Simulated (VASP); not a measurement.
VASP input:

POSCAR:
```
PbI2
1
    2.3392206348    -4.0516491602     0.0233922063
    2.3392206348     4.0516491602     0.0233922063
    0.0767083644     0.0000000000     7.6708364372
Pb I
1 2
Direct
  0.0000000000   0.0000000000   0.0000000000
  0.3333330000   0.6666670000   0.2424428364
  0.6666670000   0.3333330000   0.7575571636
```

**INCAR**
```
SYSTEM  =  PbI2
PREC  =  Accurate; ENCUT  =  480; LREAL  =  .FALSE.
LASPH  =  .TRUE.
EDIFF  =  1E-7; NELM  =  100; ALGO  =  Normal
LMAXMIX  =  4
ISMEAR  =  0; SIGMA  =  0.05
GGA  =  PE
ISIF  =  2
LWAVE  =  .FALSE.; LCHARG  =  .FALSE.
```

File KPOINTS:
```
Automatic mesh
0
Gamma
6 6 4
0 0 0
```

POTCAR, in this order: Pb_d I (PBE.64 set). Program: vasp_std.

Question: Translate this PBE calculation to Quantum ESPRESSO's pw.x.

Answer: One equivalent input (not run):
```
&CONTROL
  calculation = 'scf'
  pseudo_dir = './pseudo'
  outdir = './out'
  tprnfor = .true.
  tstress = .true.
/
&SYSTEM
  ibrav = 0
  nat = 3
  ntyp = 2
  ecutwfc = 70
  occupations = 'smearing'
  smearing = 'gaussian'
  degauss = 0.003675
  input_dft = 'pbe'
/
&ELECTRONS
  conv_thr = 7.3e-09
  electron_maxstep = 100
/
ATOMIC_SPECIES
  Pb 207.200 Pb.upf
  I 126.904 I.upf
CELL_PARAMETERS angstrom
     2.3392206   -4.0516492    0.0233922
     2.3392206    4.0516492    0.0233922
     0.0767084    0.0000000    7.6708364
ATOMIC_POSITIONS crystal
  Pb   0.0000000  0.0000000  0.0000000
  I    0.3333330  0.6666670  0.2424428
  I    0.6666670  0.3333330  0.7575572
K_POINTS automatic
  6 6 4 0 0 0
```
The two are equivalent in intent, not identical: the potentials are each code's own (VASP's PAW set, PseudoDojo norm-conserving files in pw.x), so ENCUT and ecutwfc are chosen apart and not converted; conv_thr bounds pw.x's estimated SCF error, while EDIFF bounds the energy change between steps.

The compound is PbI2 in the 1T layered structure. This cell was strained or had an atom moved on purpose.
